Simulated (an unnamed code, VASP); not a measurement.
# PtSe2 in two plane-wave programs

One calculation is typed for both programs; each brings its own data sets. How far apart do they land? Of the first pair: The structure shown is the start of the unnamed-code relaxation below; VASP solves that cell, so the two are compared at the walk's first step.

Main program and level: unnamed code; plane waves, with VASP 6.6.1 beside it; r2SCAN with D3(BJ).

## 1. Starting point

It takes space group P-3m1 (No. 164, trigonal). The conventional cell has a = 3.630 Å, b = 3.630 Å, c = 5.080 Å, α = 90.00°, β = 90.00°, γ = 120.00°. Nearest to Se lie 3 Pt at 2.47 Å. Nearest to Pt lie 6 Se at 2.47 Å. Farther neighbours and most contacts between anions are not listed.

## 2. The unnamed code: relaxation, r2SCAN with D3(BJ)

The unnamed code runs on its default PAW (the set named soft_2) files.

The two programs are compared at the cell with which this relaxation starts, whose forces are those of its first step.

Contents of input.yaml:

```yaml
crystal:
  lattice:
    - [3.63, 0.0, 0.0]
    - [-1.815, 3.1436722157, 0.0]
    - [0.0, 0.0, 5.08]
  atoms:
    - { symbol: Se, position: [0.3333333333, 0.6666666667, 0.0] }
    - { symbol: Pt, position: [0.0, 0.0, 0.2559055118] }
    - { symbol: Se, position: [0.6666666667, 0.3333333333, 0.5118110236] }
kpoints:
  mp_grid: { grid: [8, 8, 6] }
scf:
  occupations: { method: fixed }
  max_iter: 120
hamiltonian:
  xc: r2scan
  dispersion: d3bj
output: {}
relax:
  f_tol: 0.01
  max_steps: 40
  cell: { fix: [a, b, angles] }
```

Started as:

```console
> dft run input.yaml --threads 4 --pin off --max-ram 10240MiB --backend cpu --events-out ev --progress --plain --runs-dir out
```

Numbers of over 12 decimals in the logs are rounded to 6 here.

The log of the run:

```text
Warning: the engine holds no damping parameters fitted to this dispersion correction and functional, so the run takes those fitted to r2scan beside the three-body term, which d3bj leaves out (hamiltonian.dispersion, under Limitations)
Engine: dft, x86_64-unknown-linux-gnu
Pseudopotentials: kind: paw
Pseudopotential: Se, paw, valence charge 16, recommended cutoff 500 eV (meta_gga), Se.paw
Pseudopotential: Pt, paw, valence charge 18, recommended cutoff 500 eV (meta_gga), Pt.paw
Functional definition: r2SCAN
  parameter k0 = 0.174
  parameter k1 = 0.065
  parameter a1 = 4.9479
  exchange = r2scan_x(k0 = k0, k1 = k1, a1 = a1)
  correlation = r2scan_c
Crystal: 3 atoms, lattice volume = 57.971 Å³
Basis set: ecut = 500 eV, 1507 PW (Γ), exchange–correlation on 108×108×160 points (64 copies of the dense FFT grid, shifted against one another)
Bands: 30, of which v1, the nominal top of the filled ones, is band 25 counted from 1 (24 counted from 0)
Symmetry: 12 space group operations
Space group: P-3m1 (ITA 164), of the structure as read, at distance tolerance 3.9e-5 Å
k-points: 50 of 384
Non-local potential: Se, projectors of the file, l = 0: 2, l = 1: 2, l = 2: 3, l = 3: 1
Non-local potential: Pt, projectors of the file, l = 0: 3, l = 1: 2, l = 2: 2, l = 3: 1
PAW form: soft (Blöchl's): semilocal exchange-correlation on the pseudo side does not see the compensation charge
PAW frozen core: Se, regenerated for the run's functional (the file was generated under x = pbe(κ = 0.804, μ = 0.219515), c = pbe(β = 0.066725))
PAW frozen core: Pt, regenerated for the run's functional (the file was generated under x = pbe(κ = 0.804, μ = 0.219515), c = pbe(β = 0.066725))
PAW one-centre angular grid: Se, 590 points (default); XC on 160 Gauss nodes
PAW one-centre angular grid: Pt, 590 points (default); XC on 160 Gauss nodes
Initial density: superposition of atomic densities (neutral atoms: chi_scale 0, normalization atom), corrected by the library's trained network
Initial wavefunctions: pseudopotential atomic-orbital guess
Functional: x = r2scan, c = r2scan; τ floored in thin density (d = 2e-4 eV/Å³)
SCF iter   1: F=—  HF=-23494.873673 eV  |F-HF|=—  |Δ(HF+E_count)|=         —  Δρ=7.08e-3  dr2=1.28e-2  dr2_τ=6.09e-2  ethr=1.77e-3  ⟨swp⟩=4.2  Hψ=5035  notcnv=0  defer=150
preconditioner: auto → Resta (q_TF=auto, 2.662 Å⁻¹)  ε∞=5.2  [insulator: Δε(μ)=0.001 eV  Ē_g=11.113 eV  n_scr=22 (ndim 8)  ℏωp=22.9 eV  f_vac=0.026  ε∞_Penn≈5.2]
SCF iter   2: F=—  HF=-23494.913488 eV  |F-HF|=—  |Δ(HF+E_count)|=   3.98e-2  Δρ=4.59e-3  dr2=5.69e-3  dr2_τ=3.53e-4  ethr=2.56e-5  ⟨swp⟩=2.0  Hψ=3110  notcnv=0  defer=150
SCF iter   3: F=—  HF=-23494.914441 eV  |F-HF|=—  |Δ(HF+E_count)|=   9.53e-4  Δρ=1.19e-3  dr2=7.22e-4  dr2_τ=6.26e-5  ethr=1.14e-5  ⟨swp⟩=2.0  Hψ=1699  notcnv=0  defer=150
SCF iter   4: F=—  HF=-23494.914512 eV  |F-HF|=—  |Δ(HF+E_count)|=   7.14e-5  Δρ=3.15e-4  dr2=5.56e-5  dr2_τ=1.19e-5  ethr=1.44e-6  ⟨swp⟩=2.0  Hψ=2099  notcnv=0  defer=150
SCF iter   5: F=—  HF=-23494.914522 eV  |F-HF|=—  |Δ(HF+E_count)|=   9.53e-6  Δρ=1.66e-4  dr2=1.62e-5  dr2_τ=2.07e-6  ethr=1.11e-7  ⟨swp⟩=2.1  Hψ=2065  notcnv=0  defer=62
SCF iter   6: F=—  HF=-23494.914521 eV  |F-HF|=—  |Δ(HF+E_count)|=   9.42e-7  Δρ=3.07e-5  dr2=5.85e-7  dr2_τ=4.65e-8  ethr=3.24e-8  ⟨swp⟩=3.0  Hψ=2519  notcnv=0  defer=81
SCF iter   7: F=-23494.914521 eV  HF=-23494.914521 eV  |F-HF|=1.13e-8  |Δ(HF+E_count)|=   3.05e-7  Δρ=8.20e-6  dr2=3.17e-8  dr2_τ=2.43e-9  ethr=2.00e-10  ⟨swp⟩=4.2  Hψ=5460  notcnv=0
SCF 1 converged in 7 iterations: F = -23494.914521 eV  dr2 = 3.17e-8
  greatest PAW one-centre occupation: 1.000 electrons in one spin orbital (limit 2), on the Pt atom at site 1 (counted from 0), in its partial waves of l = 0
relax step   1: F+E_penalty+E_count = -23494.91452131 eV  Δ(F+E_penalty+E_count) = +0.000e0 eV  max|allowed force component| = 4.849e-1 eV/Å  Δτ_max = 0.0000 Å  P = +9.407 GPa  Ω = 57.971 Å³  fix = [a, b, alpha, beta, gamma]  reactions: a +10.968, b +10.968 GPa  (7 SCF iters, dr2 threshold 1.00e-7 eV, accepted)
[...]
relax step   3: F+E_penalty+E_count = -23494.98192038 eV  Δ(F+E_penalty+E_count) = -1.923e-2 eV  max|allowed force component| = 7.246e-2 eV/Å  Δτ_max = 0.0712 Å  P = +3.626 GPa  Ω = 63.155 Å³  energy of the carried Pulay correction = -7.912e-4 eV  fix = [a, b, alpha, beta, gamma]  reactions: a +5.093, b +5.093 GPa  (7 SCF iters, dr2 threshold 3.00e-7 eV, accepted)
[...]
relax step   4: F+E_penalty+E_count = -23494.98265487 eV  Δ(F+E_penalty+E_count) = -7.345e-4 eV  max|allowed force component| = 1.346e-2 eV/Å  Δτ_max = 0.0026 Å  P = +3.145 GPa  Ω = 63.535 Å³  energy of the carried Pulay correction = -8.465e-4 eV  fix = [a, b, alpha, beta, gamma]  reactions: a +4.626, b +4.626 GPa  (5 SCF iters, dr2 threshold 3.00e-7 eV, accepted)
[...]
relax step   5: F+E_penalty+E_count = -23494.98271703 eV  Δ(F+E_penalty+E_count) = -6.216e-5 eV  max|allowed force component| = 2.217e-3 eV/Å  Δτ_max = 0.0032 Å  P = +2.985 GPa  Ω = 63.760 Å³  energy of the carried Pulay correction = -8.791e-4 eV  fix = [a, b, alpha, beta, gamma]  reactions: a +4.463, b +4.463 GPa  (5 SCF iters, dr2 threshold 8.27e-8 eV, accepted)
[...]
relax step   6: F+E_penalty+E_count = -23494.98398857 eV  Δ(F+E_penalty+E_count) = -1.272e-3 eV  max|allowed force component| = 2.215e-3 eV/Å  Δτ_max = 0.0000 Å  P = +2.992 GPa  Ω = 63.760 Å³  fix = [a, b, alpha, beta, gamma]  reactions: a +4.464, b +4.464 GPa  stress off target by 4.73e-2 GPa on what of the cell is left free  SCF on the basis re-selected at this cell (its energy is not comparable with the rows above)  (8 SCF iters)
basis re-selected at this cell: Δ(F+E_penalty+E_count) = -1.272e-3 eV, ΔP = +0.007 GPa vs the last step (what re-selecting the basis moved, of the pressure what is left beyond the Pulay correction that the steps carried, after the strain that the cell walked since its last selection, with what the two solves' SCF thresholds leave and, on support functions, any second-order correction that the steps lacked; it is no measure of the basis error at this ecutwfc). The dense FFT grid was sized anew with the basis: this SCF ran on 27×27×45 points, the steps before it on 27×27×40, so part of this shift can come from that change (see relax.cell in the input reference). [rest of the remark cut]
SCF converged after 8 iterations
Free energy (F): -23494.983989 eV
Harris-Foulkes:  -23494.983989 eV  (|F-HF|=7.28e-12)
Internal energy: -23494.983989 eV  (E = F + TS)
E sigma→0 (E₀):  -23494.983989 eV
Fermi energy:    11.993372 eV
--- Per-component energies (eV) ---
  E_band       = -1045.395940
  E_kinetic    = 876.173536
  E_local      = -7277.819455  (includes V_loc(G=0)·N_el)
  E_nonlocal   = -988.169244
  E_hartree    = 3374.412748
  E_xc         = -447.580006
  E_vxc        = -550.460681  (∫ρ·V_xc dr)
  E_paw        = -13330.853980  (= ΣΔE_a)
  E_vpaw       = 113.993259  (= ΣTr[D̂ρ^β])
  E_aug_tail   = -0.000268  (compensation charges beyond the density's cutoff)
  E_vtau       = 32.061469  (kinetic-family band-sum trace: ∫τ·v_τ [+ j·A + Jᵃ·Aᵃ] dr)
  E_ewald      = -5696.748138
  E_disp       = -0.638146  (pairwise vdW)
  E_core_change = -3.761035  (= ΣΔE_core)
  E_smearing   = -0.000000  (= −TS)
  E_closure    = -0.000000  (closes the sum)
  Σ components = -23494.983989   (vs F -23494.983989, Δ=0.00e0)
--- Forces (eV/Å), atoms counted from 1 ---
  atom   1  Se     0.00000000     0.00000000    -0.00221493
  atom   2  Pt     0.00000000     0.00000000     0.00000000
  atom   3  Se     0.00000000    -0.00000000     0.00221493
  max |Σ_I F_I| component: 0.00e0 eV/Å
--- Stress (GPa, compression-positive) ---
        4.464420       0.000000      -0.000000
        0.000000       4.464420       0.000000
       -0.000000       0.000000       0.047283
  P = ⅓ Tr σ = 2.9920 GPa (29.920 kbar)
--- Relaxed structure (5 steps of the walk, 5 accepted, 1 SCFs on fresh bases) ---
  F+E_penalty+E_count = -23494.98398857 eV   max|allowed force component| = 2.215e-3 eV/Å   (the final SCF, on the basis selected at the relaxed cell)
  cell:  # Å, volume = 63.7601 Å³
    - [3.630000, 0, 0]
    - [-1.815000, 3.143672, 0]
    - [0, 0, 5.587344]
  atoms:
    - { symbol: Se, position: [0.333333, 0.666667, 0.014086] }
    - { symbol: Pt, position: [0, 0, 0.255906] }
    - { symbol: Se, position: [0.666667, 0.333333, 0.497725] }
```

Elapsed: 9.6 s, on 4 threads of Intel Xeon Platinum 8488C (Sapphire Rapids), shared host; peak memory 0.66 GiB.

The column dr2 measures how far the density is from self-consistency, as an energy; F and HF (Harris–Foulkes) agree once it is small.

## 3. VASP: single point, r2SCAN with D3(BJ), start cell, pair 1

The same cell, functional and mesh now go to VASP, with its own data sets.

Lines of VASP's logs that name or quote its potential files are left out.

Contents of INCAR:

```
SYSTEM = PtSe2
PREC = Accurate
ENCUT = 440
EDIFF = 1E-06
NELM = 120
ISMEAR = 0
SIGMA = 0.01
LREAL = .FALSE.
ALGO = Normal
METAGGA = R2SCAN
IVDW = 12
VDW_S6 = 1
VDW_S8 = 0.78981345
VDW_A1 = 0.49484001
VDW_A2 = 5.73083694
LASPH = .TRUE.
NBANDS = 17
LORBIT = 11
LWAVE = .FALSE.
LCHARG = .FALSE.
ISIF = 2
GGA_COMPAT = .FALSE.
EFERMI = MIDGAP
LMIXTAU = .TRUE.
KPAR = 2
```

Contents of POSCAR:

```
PtSe2
1.0
    3.6300000000      0.0000000000      0.0000000000
   -1.8150000000      3.1436720000      0.0000000000
    0.0000000000      0.0000000000      5.0800000000
Se Pt
2 1
Direct
    0.3333333333      0.6666666667      0.0000000000
    0.6666666667      0.3333333333      0.5118110236
    0.0000000000      0.0000000000      0.2559055118
```

Contents of KPOINTS:

```
Automatic mesh
0
Gamma
8 8 6
0 0 0
```

Potentials, in the order of the species: Se and Pt (PBE family, release 64).

Started as:

```console
> mpirun -np 2 vasp_std
```

The log of the run:

```text
[banner, memory and clock lines left out]
running    2 mpi-ranks, on    1 nodes
 distrk:  each k-point on    1 cores,    2 groups
 distr:  one band on    1 cores,    1 groups

 POSCAR found type information on POSCAR SePt
 POSCAR found :  2 types and       3 ions
|                                                                             |
|               ----> ADVICE to this user running VASP <----                  |
|                                                                             |
|     You enforced a specific xc type in the INCAR file but a different       |
|     [... a line on the potential file left out ...]
|     I HOPE YOU KNOW WHAT YOU ARE DOING!                                     |
|                                                                             |

 LDA part: xc-table for (None), standard interpolation
 POSCAR, INCAR and KPOINTS ok, starting setup
 FFT: planning ... GRIDC
 FFT: planning ... GRID_SOFT
 FFT: planning ... GRID
 WAVECAR not read
 entering main loop
       N       E                     dE             d eps       ncg     rms          rms(c)
DAV:   1     0.299030221712E+02    0.29903E+02   -0.96606E+03  1700   0.104E+03
DAV:   2    -0.832079088035E+02   -0.11311E+03   -0.11029E+03  2145   0.212E+02
DAV:   3    -0.872353969558E+02   -0.40275E+01   -0.40087E+01  2081   0.413E+01
DAV:   4    -0.872602698147E+02   -0.24873E-01   -0.24867E-01  2148   0.354E+00
DAV:   5    -0.872605445079E+02   -0.27469E-03   -0.27469E-03  2152   0.355E-01    0.148E+01
DAV:   6    -0.820101084917E+02    0.52504E+01   -0.71200E+00  1790   0.261E+01    0.100E+01
DAV:   7    -0.812552574067E+02    0.75485E+00   -0.14236E+00  1709   0.119E+01    0.473E+00
DAV:   8    -0.812310475468E+02    0.24210E-01   -0.14090E-01  1923   0.276E+00    0.115E+00
DAV:   9    -0.812840262064E+02   -0.52979E-01   -0.66990E-02  1769   0.228E+00    0.195E-01
DAV:  10    -0.812886048857E+02   -0.45787E-02   -0.83084E-03  1884   0.693E-01    0.151E-01
DAV:  11    -0.812891189061E+02   -0.51402E-03   -0.11640E-03  2022   0.281E-01    0.104E-01
DAV:  12    -0.812890371025E+02    0.81804E-04   -0.98689E-04  1752   0.266E-01    0.477E-02
DAV:  13    -0.812894988333E+02   -0.46173E-03   -0.18191E-04  1767   0.138E-01    0.155E-02
DAV:  14    -0.812895135230E+02   -0.14690E-04   -0.39844E-05  1870   0.409E-02    0.128E-02
DAV:  15    -0.812895408726E+02   -0.27350E-04   -0.11935E-05  1768   0.342E-02    0.357E-03
DAV:  16    -0.812895407633E+02    0.10928E-06   -0.73557E-07  1042   0.885E-03
   1 F= -.81994834E+02 E0= -.81994805E+02  d E =-.579811E-04
```

(Part 1 of 2 ends here.)

[Lines on the potential files, build, host, timing and source positions are cut from VASP's logs without a mark.]

[Logs are printed without paths, hosts, clocks, repeated set-up lines and the standing remarks that a program may print on its own settings, such as how far it seeks lower states.]

[Hosts, paths, dates, database ids (printed as entryN), source tags and the programs' standing remarks are cut or masked in the printed files.]

[VASP runs that did not converge can be left out without a line of their own.]
